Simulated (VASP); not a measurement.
Calculation: PBEsol GGA, VASP's PBE PAW potentials (set 64) (plane waves; VASP 6.6.1).

VASP input:

File KPOINTS:
```
Automatic mesh
0
Gamma
8 8 4
0 0 0
```

POSCAR:
```
HfS2
1
    1.7943541318    -3.1079123147    -0.0000000000
    1.7943541318     3.1079123147     0.0000000000
    0.0000000000     0.0000000000     5.9665224968
Hf S
1 2
Direct
  0.0000000000   0.0000000000   1.0000000000
  0.3333330000   0.6666670000   0.2447732326
  0.6666670000   0.3333330000   0.7552267674
```

INCAR:
```
SYSTEM = HfS2
PREC = Accurate
ENCUT = 480
EDIFF = 1E-7
NELM = 100
ALGO = Normal
LREAL = .FALSE.
LASPH = .TRUE.
ISMEAR = 0
SIGMA = 0.05
GGA = PS
LMAXMIX = 6
LWAVE = .FALSE.
LCHARG = .FALSE.
ISIF = 2
```

POTCAR, in this order: Hf_pv S (PBE.64 set). Program: vasp_std.

Output of the run:

File OSZICAR:
```
       N       E                     dE             d eps       ncg     rms          rms(c)
DAV:   1     0.876070850442E+02    0.87607E+02   -0.10764E+04  1066   0.123E+03
DAV:   2    -0.204588489050E+02   -0.10807E+03   -0.10570E+03  1351   0.249E+02
DAV:   3    -0.256273610440E+02   -0.51685E+01   -0.51415E+01  1477   0.494E+01
DAV:   4    -0.256896634027E+02   -0.62302E-01   -0.62284E-01  1408   0.634E+00
DAV:   5    -0.256910614990E+02   -0.13981E-02   -0.13980E-02  1521   0.851E-01    0.520E+01
DAV:   6    -0.241845981651E+02    0.15065E+01   -0.49346E+00  1260   0.112E+01    0.379E+01
DAV:   7    -0.241191545514E+02    0.65444E-01   -0.16694E+00  1400   0.821E+00    0.332E+00
DAV:   8    -0.240648903304E+02    0.54264E-01   -0.24775E-01  1274   0.329E+00    0.191E+00
DAV:   9    -0.240614096231E+02    0.34807E-02   -0.34783E-02  1456   0.117E+00    0.755E-01
DAV:  10    -0.240614522216E+02   -0.42598E-04   -0.28403E-03  1358   0.326E-01    0.307E-01
DAV:  11    -0.240615419363E+02   -0.89715E-04   -0.65079E-04  1386   0.155E-01    0.419E-01
DAV:  12    -0.240614775190E+02    0.64417E-04   -0.24191E-04  1309   0.885E-02    0.651E-02
DAV:  13    -0.240614789408E+02   -0.14218E-05   -0.12397E-05  1537   0.258E-02    0.475E-03
DAV:  14    -0.240614792123E+02   -0.27153E-06   -0.86620E-07  1393   0.624E-03    0.271E-03
DAV:  15    -0.240614792236E+02   -0.11225E-07   -0.78009E-08  1120   0.209E-03
   1 F= -.24061479E+02 E0= -.24061479E+02  d E =-.174283E-20
```

File OUTCAR:
```
------------------------ aborting loop because EDIFF is reached ----------------------------------------
  FORCE on cell =-STRESS in cart. coord.  units (eV):
  Direction    XX          YY          ZZ          XY          YZ          ZX
  --------------------------------------------------------------------------------------
  Total       -0.2971023     -0.2971023     -0.5153253      0.0000000      0.0000000     -0.0000000
  in kB       -7.1530034     -7.1530024    -12.4069155      0.0000000      0.0000000     -0.0000000
  external PRESSURE =      -8.9043071 kB  Pullay stress =       0.0000000 kB
  volume of cell :       66.55
      direct lattice vectors                 reciprocal lattice vectors
     1.794354132 -3.107912315  0.000000000     0.278651795 -0.160879700  0.000000000
     1.794354132  3.107912315  0.000000000     0.278651795  0.160879700  0.000000000
     0.000000000  0.000000000  5.966522497     0.000000000  0.000000000  0.167601815
  FREE ENERGIE OF THE ION-ELECTRON SYSTEM (eV)
  ---------------------------------------------------
  free  energy   TOTEN  =       -24.0614792236 eV

  energy  without entropy=      -24.0614792236  energy(sigma->0) =      -24.06147922
```
(Selected blocks of OUTCAR.)

Without a dispersion term in the relaxation, distances and binding between the weakly bound layers, chains or molecules are unreliable, and so is what depends on them.

The compound is HfS2 in the 1T layered structure. This cell was strained or had an atom moved on purpose.
